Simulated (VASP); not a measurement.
# CaO in VASP: how settings move the PBE single point

The PBE single point of CaO (rocksalt), under +1.0 % biaxial strain in x and y, free along z is repeated with altered inputs. Which of them can be trusted?

The runs shown are made with VASP 6.6.1. PAW datasets, plane waves. Calculated at 0 K for a non-magnetic (in the reference) cell.

## Step 1: The cell

The cell comes from an earlier relaxation with r2SCAN in another program, then strained, with the atoms relaxed again. Some of the altered inputs switch spin polarisation on.

The symmetry is I4/mmm (No. 139, tetragonal); conventional cell a = 3.425 Å, c = 4.771 Å, 13.99 Å³ an atom. Ca has 6 O at 2.39–2.42 Å; O has 6 Ca at 2.39–2.42 Å.

As a file:

```
CELL_PARAMETERS angstrom
0.00000 2.42153 2.38556
2.42153 0.00000 2.38556
2.42153 2.42153 0.00000
ATOMIC_POSITIONS crystal
Ca 0.00000 0.00000 0.00000
O 0.50000 0.50000 0.50000
```

## Step 2: Baseline

The input, INCAR:

```
ENCUT = 520.000000
SIGMA = 0.020000
EDIFF = 1.00e-07
GGA = PE
PREC = Accurate
IBRION = -1
ISIF = 2
ISMEAR = -1
NBANDS = 15
NELM = 120
NSW = 0
LASPH = .TRUE.
LCHARG = .FALSE.
LWAVE = .FALSE.
LREAL = .FALSE.
```

The input, KPOINTS:

```
KPOINTS created by Atomic Simulation Environment
0
Gamma
10 10 10
0 0 0
```

The input, POSCAR:

```
Ca O
 1.0000000000000000
     0.0000000000000000    2.4215256147000002    2.3855623630000000
     2.4215256147000002    0.0000000000000000    2.3855623630000000
     2.4215256147000002    2.4215256147000002    0.0000000000000000
 Ca  O
   1   1
Cartesian
  0.0000000000000000  0.0000000000000000  0.0000000000000000
  2.4215256147000002  2.4215256147000002  2.3855623630000000
```

A file KPOINTS_OPT adds named points for the levels; it doesn't enter the self-consistent loop.

Potentials: the recommended PBE PAW datasets, 16 valence electrons.

Launch:

```bash
$ mpirun -np 1 vasp_std
```

The closing lines of the self-consistent loop in OSZICAR:

```text
DAV:  12    -0.128017910452E+02    0.19770E-06   -0.73824E-06  3592   0.237E-02    0.330E-03
DAV:  13    -0.128017911535E+02   -0.10827E-06   -0.23961E-07  3965   0.500E-03    0.496E-04
DAV:  14    -0.128017911768E+02   -0.23312E-07   -0.26159E-08  1908   0.170E-03
   1 F= -.12801791E+02 E0= -.12801791E+02  d E =-.247926E-12
```

It took 41 s on 1 MPI rank of Intel Xeon Platinum 8488C, shared host; peak memory 0.21 GiB.

Values of the reference: energy (σ→0) -12.8018 eV, pressure 1.42 GPa, gap on the mesh 3.58 eV.

## Step 3: Try 1

The input, INCAR:

```
ENCUT = 520.000000
SIGMA = 0.020000
EDIFF = 1.00e-07
PREC = Accurate
IBRION = -1
ISIF = 2
ISMEAR = -1
NBANDS = 15
NSW = 0
LASPH = .TRUE.
LCHARG = .FALSE.
LWAVE = .FALSE.
LREAL = .FALSE.
IVDW = 21
METAGGA = SCAN
NELM = 92
```

KPOINTS is that of step 2.

POSCAR is that of step 2.

Launch:

```bash
$ mpirun -np 1 vasp_std
```

Printed to the terminal (iteration lines stand in OSZICAR):

```text
POSCAR found type information on POSCAR CaO
 POSCAR found :  2 types and       2 ions
 -----------------------------------------------------------------------------
|                                                                             |
|                                                                             |
|     You enforced a specific xc type in the INCAR file but a different       |
|     I HOPE YOU KNOW WHAT YOU ARE DOING!                                     |
|                                                                             |
 -----------------------------------------------------------------------------

 -----------------------------------------------------------------------------
|                                                                             |
|     EEEEEEE  RRRRRR   RRRRRR   OOOOOOO  RRRRRR      ###     ###     ###     |
|     E        R     R  R     R  O     O  R     R     ###     ###     ###     |
|     E        R     R  R     R  O     O  R     R     ###     ###     ###     |
|     EEEEE    RRRRRR   RRRRRR   O     O  RRRRRR       #       #       #      |
|     E        R   R    R   R    O     O  R   R                               |
|     E        R    R   R    R   O     O  R    R      ###     ###     ###     |
|     EEEEEEE  R     R  R     R  OOOOOOO  R     R     ###     ###     ###     |
|                                                                             |
|     vdw_forces_TS: ERROR unsupported xc-functional:                         |
|      please    define parameter VDW_SR for this functional                  |
|                                                                             |
|       ---->  I REFUSE TO CONTINUE WITH THIS SICK JOB ... BYE!!! <----       |
|                                                                             |
 -----------------------------------------------------------------------------

1
```

Wall time 0.8 s (1 MPI rank of Intel Xeon Platinum 8488C, shared host).

Changed: IVDW = 21, METAGGA = SCAN, NELM = 92. Nothing is computed: VASP stops while setting up. Its message: «vdw_forces_TS: ERROR unsupported xc-functional: please    define parameter VDW_SR for this functional ---->  I REFUSE TO CONTINUE WITH THIS SICK JOB ... BYE!!! <----
» The functional is now SCAN, on datasets made with PBE.

## Step 4: Try 2

The input, INCAR:

```
ENCUT = 520.000000
EDIFF = 1.00e-07
GGA = PE
PREC = Accurate
IBRION = -1
ISIF = 2
NBANDS = 15
NELM = 120
NSW = 0
LASPH = .TRUE.
LCHARG = .FALSE.
LWAVE = .FALSE.
LREAL = .FALSE.
ISMEAR = 1
SIGMA = 0.005
ISPIN = 2
MAGMOM = 0.5 0.5
```

KPOINTS is that of step 2.

POSCAR is that of step 2.

Launch:

```bash
$ mpirun -np 1 vasp_std
```

Printed to the terminal (iteration lines stand in OSZICAR):

```text
POSCAR found type information on POSCAR CaO
 POSCAR found :  2 types and       2 ions
 LDA part: xc-table for (Slater+PW92), standard interpolation
 POSCAR, INCAR and KPOINTS ok, starting setup
 FFT: planning ... GRIDC
 FFT: planning ... GRID_SOFT
 FFT: planning ... GRID
 WAVECAR not read
 entering main loop
```

OSZICAR:

```text
N       E                     dE             d eps       ncg     rms          rms(c)
DAV:   1     0.124475259861E+03    0.12448E+03   -0.81773E+03  6120   0.106E+03
DAV:   2    -0.900331900001E+01   -0.13348E+03   -0.12456E+03  7583   0.290E+02
DAV:   3    -0.142223134756E+02   -0.52190E+01   -0.51824E+01  7312   0.594E+01
DAV:   4    -0.143624088621E+02   -0.14010E+00   -0.14002E+00  8785   0.867E+00
DAV:   5    -0.143638597361E+02   -0.14509E-02   -0.14507E-02  7056   0.810E-01    0.935E+00
DAV:   6    -0.128635695455E+02    0.15003E+01   -0.51510E+00  6926   0.220E+01    0.382E+00
DAV:   7    -0.128048391728E+02    0.58730E-01   -0.41031E-01  6946   0.657E+00    0.182E+00
DAV:   8    -0.128001141758E+02    0.47250E-02   -0.73522E-02  7905   0.291E+00    0.589E-01
DAV:   9    -0.128012607347E+02   -0.11466E-02   -0.51352E-03  6884   0.594E-01    0.179E-01
DAV:  10    -0.128014119640E+02   -0.15123E-03   -0.38291E-04  7567   0.164E-01    0.766E-02
DAV:  11    -0.128017786144E+02   -0.36665E-03   -0.30423E-04  7275   0.140E-01    0.385E-02
DAV:  12    -0.128017914717E+02   -0.12857E-04   -0.18651E-05  7982   0.398E-02    0.715E-03
DAV:  13    -0.128017912291E+02    0.24263E-06   -0.13440E-06  7460   0.131E-02    0.244E-03
DAV:  14    -0.128017911462E+02    0.82907E-07   -0.51413E-07  7429   0.655E-03
   1 F= -.12801791E+02 E0= -.12801791E+02  d E =0.583843-125  mag=    -0.0000
```

OUTCAR, selected sections:

```text
k-points           NKPTS =    102   k-points in BZ     NKDIM =    102   number of bands    NBANDS=     15

   NELECT =      16.0000    total number of electrons

   dimension x,y,z NGX =    28 NGY =   28 NGZ =   28
   dimension x,y,z NGXF=    56 NGYF=   56 NGZF=   56

  energy-cutoff  :      520.00
  volume of cell :       27.98
      direct lattice vectors                 reciprocal lattice vectors
     0.000000000  2.421525615  2.385562363    -0.206481400  0.206481400  0.209594185
     2.421525615  0.000000000  2.385562363     0.206481400 -0.206481400  0.209594185
     2.421525615  2.421525615  0.000000000     0.206481400  0.206481400 -0.209594185

 k-points in reciprocal lattice and weights: KPOINTS created by Atomic Simulation Env
   0.00000000  0.00000000  0.00000000       0.001
   0.10000000  0.00000000  0.00000000       0.008
   0.20000000  0.00000000  0.00000000       0.008
   0.30000000  0.00000000  0.00000000       0.008
   0.40000000  0.00000000  0.00000000       0.008
   0.50000000  0.00000000  0.00000000       0.004
   0.10000000  0.10000000  0.00000000       0.002
   0.20000000  0.10000000  0.00000000       0.008
[... 94 more k-points ...]

 E-fermi :   2.4135

 k-point     1 :       0.0000    0.0000    0.0000
  band No.  band energies     occupation
      1     -35.3620      1.00000
      2     -16.1354      1.00000
      3     -16.1354      1.00000
      4     -16.1244      1.00000
      5     -13.2123      1.00000
      6       2.2934      1.00000
      7       2.2934      1.00000
      8       2.3297      1.00000
      9       6.9478      0.00000
     10       8.4802      0.00000
     11       8.4802      0.00000
     12       8.5792      0.00000
     13       9.9346      0.00000
     14      10.0797      0.00000
     15      17.3305      0.00000

 k-point     2 :       0.1000    0.0000    0.0000
  band No.  band energies     occupation
      1     -35.3526      1.00000
      2     -16.2672      1.00000
      3     -16.1412      1.00000
      4     -16.1325      1.00000
      5     -13.0695      1.00000
      6       1.9453      1.00000
      7       2.1574      1.00000
      8       2.1798      1.00000
      9       7.4040      0.00000
     10       8.4739      0.00000
     11       8.6533      0.00000
     12       8.7180      0.00000
     13      10.1692      0.00000
     14      10.3199      0.00000
     15      17.7216      0.00000

 k-point     3 :       0.2000    0.0000    0.0000
  band No.  band energies     occupation
      1     -35.3279      1.00000
      2     -16.5765      1.00000
      3     -16.1565      1.00000
      4     -16.1441      1.00000
      5     -12.7406      1.00000
      6       1.1802      1.00000
      7       1.8311      1.00000
      8       1.8458      1.00000
      9       8.3601      0.00000
     10       8.5873      0.00000
     11       9.1307      0.00000
     12       9.1702      0.00000
     13      10.7783      0.00000
     14      10.9417      0.00000
     15      18.2754      0.00000

[... the tables of k-points 4 to 102 left out ...]

  Total        0.1074642      0.1074642      0.5285900      0.0000000      0.0000000      0.0000000
  in kB        6.1542557      6.1542557     30.2712694      0.0000000      0.0000000      0.0000000
  external PRESSURE =      14.1932603 kB  Pullay stress =       0.0000000 kB

 POSITION                                       TOTAL-FORCE (eV/Angst)
 -----------------------------------------------------------------------------------
      0.00000      0.00000      0.00000         0.000000      0.000000      0.000000
      2.42153      2.42153      2.38556         0.000000      0.000000      0.000000
 -----------------------------------------------------------------------------------
    total drift:                                0.000000      0.000000      0.000000

  FREE ENERGIE OF THE ION-ELECTRON SYSTEM (eV)
  ---------------------------------------------------
  free  energy   TOTEN  =       -12.8017911462 eV

  energy  without entropy=      -12.8017911462  energy(sigma->0) =      -12.80179115
```

Wall time 77 s (1 MPI rank of Intel Xeon Platinum 8488C, shared host); peak memory 0.22 GiB.

Changed: ISMEAR = 1, SIGMA = 0.005, ISPIN = 2, MAGMOM = 0.5 0.5. VASP runs to the end. Against the reference the energy moves by less than 0.1 meV/atom. The run starts with moments and ends with 0.00 μB a cell: no net moment is left.

## Step 5: Try 3

INCAR, as its differences from that of step 2:

```diff
@@ -2,3 +2,2 @@
 SIGMA = 0.020000
-EDIFF = 1.00e-07
 GGA = PE
@@ -15 +14,2 @@
 LREAL = .FALSE.
+EDIFF = 1e-08
```

KPOINTS is that of step 2.

POSCAR is that of step 2.

Launch:

```bash
$ mpirun -np 1 vasp_std
```

Printed to the terminal (iteration lines stand in OSZICAR):

```text
POSCAR found type information on POSCAR CaO
 POSCAR found :  2 types and       2 ions
 LDA part: xc-table for (Slater+PW92), standard interpolation
 POSCAR, INCAR and KPOINTS ok, starting setup
 FFT: planning ... GRIDC
 FFT: planning ... GRID_SOFT
 FFT: planning ... GRID
 WAVECAR not read
 entering main loop
```

OSZICAR:

```text
N       E                     dE             d eps       ncg     rms          rms(c)
DAV:   1     0.123831277671E+03    0.12383E+03   -0.84144E+03  3060   0.109E+03
DAV:   2    -0.908937632241E+01   -0.13292E+03   -0.12457E+03  3816   0.290E+02
DAV:   3    -0.143673519595E+02   -0.52780E+01   -0.52361E+01  3671   0.595E+01
DAV:   4    -0.145129743040E+02   -0.14562E+00   -0.14554E+00  4394   0.883E+00
DAV:   5    -0.145144975872E+02   -0.15233E-02   -0.15233E-02  3462   0.839E-01    0.857E+00
DAV:   6    -0.128804852710E+02    0.16340E+01   -0.51340E+00  3509   0.220E+01    0.361E+00
DAV:   7    -0.128051858080E+02    0.75299E-01   -0.41001E-01  3438   0.661E+00    0.180E+00
DAV:   8    -0.128026054492E+02    0.25804E-02   -0.75911E-02  3928   0.297E+00    0.418E-01
DAV:   9    -0.128011488122E+02    0.14566E-02   -0.45150E-03  3200   0.560E-01    0.110E-01
DAV:  10    -0.128018146848E+02   -0.66587E-03   -0.73747E-04  3823   0.243E-01    0.428E-02
DAV:  11    -0.128017912429E+02    0.23442E-04   -0.47921E-05  3700   0.824E-02    0.672E-03
DAV:  12    -0.128017910452E+02    0.19770E-06   -0.73824E-06  3592   0.237E-02    0.330E-03
DAV:  13    -0.128017911535E+02   -0.10827E-06   -0.23963E-07  3973   0.500E-03    0.496E-04
DAV:  14    -0.128017911774E+02   -0.23921E-07   -0.32204E-08  3775   0.170E-03    0.141E-04
DAV:  15    -0.128017911603E+02    0.17098E-07   -0.30677E-09  2006   0.527E-04    0.191E-04
DAV:  16    -0.128017911560E+02    0.43231E-08   -0.16091E-09  1733   0.379E-04
   1 F= -.12801791E+02 E0= -.12801791E+02  d E =-.247900E-12
```

Parts of OUTCAR:

```text
k-points           NKPTS =    102   k-points in BZ     NKDIM =    102   number of bands    NBANDS=     15

   NELECT =      16.0000    total number of electrons

   dimension x,y,z NGX =    28 NGY =   28 NGZ =   28
   dimension x,y,z NGXF=    56 NGYF=   56 NGZF=   56

  energy-cutoff  :      520.00
  volume of cell :       27.98
      direct lattice vectors                 reciprocal lattice vectors
     0.000000000  2.421525615  2.385562363    -0.206481400  0.206481400  0.209594185
     2.421525615  0.000000000  2.385562363     0.206481400 -0.206481400  0.209594185
     2.421525615  2.421525615  0.000000000     0.206481400  0.206481400 -0.209594185

 k-points in reciprocal lattice and weights: KPOINTS created by Atomic Simulation Env
   0.00000000  0.00000000  0.00000000       0.001
   0.10000000  0.00000000  0.00000000       0.008
   0.20000000  0.00000000  0.00000000       0.008
   0.30000000  0.00000000  0.00000000       0.008
   0.40000000  0.00000000  0.00000000       0.008
   0.50000000  0.00000000  0.00000000       0.004
   0.10000000  0.10000000  0.00000000       0.002
   0.20000000  0.10000000  0.00000000       0.008
[... 94 more k-points ...]

 E-fermi :   2.7784

 k-point     1 :       0.0000    0.0000    0.0000
  band No.  band energies     occupation
      1     -35.3618      2.00000
      2     -16.1352      2.00000
      3     -16.1352      2.00000
      4     -16.1243      2.00000
      5     -13.2125      2.00000
      6       2.2932      2.00000
      7       2.2932      2.00000
      8       2.3295      2.00000
      9       6.9477      0.00000
     10       8.4803      0.00000
     11       8.4803      0.00000
     12       8.5793      0.00000
     13       9.9347      0.00000
     14      10.0798      0.00000
     15      17.3307      0.00000

 k-point     2 :       0.1000    0.0000    0.0000
  band No.  band energies     occupation
      1     -35.3524      2.00000
      2     -16.2671      2.00000
      3     -16.1410      2.00000
      4     -16.1324      2.00000
      5     -13.0696      2.00000
      6       1.9451      2.00000
      7       2.1572      2.00000
      8       2.1796      2.00000
      9       7.4039      0.00000
     10       8.4739      0.00000
     11       8.6534      0.00000
     12       8.7180      0.00000
     13      10.1692      0.00000
     14      10.3200      0.00000
     15      17.7218      0.00000

 k-point     3 :       0.2000    0.0000    0.0000
  band No.  band energies     occupation
      1     -35.3277      2.00000
      2     -16.5764      2.00000
      3     -16.1563      2.00000
      4     -16.1439      2.00000
      5     -12.7408      2.00000
      6       1.1801      2.00000
      7       1.8309      2.00000
      8       1.8456      2.00000
      9       8.3601      0.00000
     10       8.5872      0.00000
     11       9.1308      0.00000
     12       9.1703      0.00000
     13      10.7784      0.00000
     14      10.9418      0.00000
     15      18.2756      0.00000

[... the tables of k-points 4 to 102 left out ...]

  Total        0.1078575      0.1078575      0.5287947      0.0000000     -0.0000000      0.0000000
  in kB        6.1767760      6.1767760     30.2829926      0.0000000     -0.0000000      0.0000000
  external PRESSURE =      14.2121815 kB  Pullay stress =       0.0000000 kB

 POSITION                                       TOTAL-FORCE (eV/Angst)
 -----------------------------------------------------------------------------------
      0.00000      0.00000      0.00000        -0.000000     -0.000000      0.000000
      2.42153      2.42153      2.38556         0.000000      0.000000      0.000000
 -----------------------------------------------------------------------------------
    total drift:                                0.000000      0.000000      0.000000

  FREE ENERGIE OF THE ION-ELECTRON SYSTEM (eV)
  ---------------------------------------------------
  free  energy   TOTEN  =       -12.8017911560 eV

  energy  without entropy=      -12.8017911560  energy(sigma->0) =      -12.80179116
```

Run time: 43 s. Hardware: 1 MPI rank of Intel Xeon Platinum 8488C, shared host; peak memory 0.19 GiB.

Changed: EDIFF = 1e-08. VASP runs to the end. Against the reference the energy moves by less than 0.1 meV/atom.

## Step 6: Comparison

| run | changed | ending | energy change (meV/atom) | pressure (GPa) | gap on the mesh (eV; negative: overlap) | electronic steps | time | usable |
| --- | --- | --- | --- | --- | --- | --- | --- | --- |
| ref. | – | converged | 0 | 1.4 | 3.58 | 14 | 41 s | yes |
| 1 | IVDW = 21, METAGGA = SCAN, NELM = 92 | refused | – | – | – | – | 0.8 s | no |
| 2 | ISMEAR = 1, SIGMA = 0.005, ISPIN = 2, MAGMOM = 0.5 0.5 | converged | 0.0 | 1.4 | – | 14 | 77 s | yes |
| 3 | EDIFF = 1e-08 | converged | 0.0 | 1.4 | 3.58 | 16 | 43 s | yes |

**Reading.** Of 3 altered inputs, 1 gave no result, 2 gave usable results.
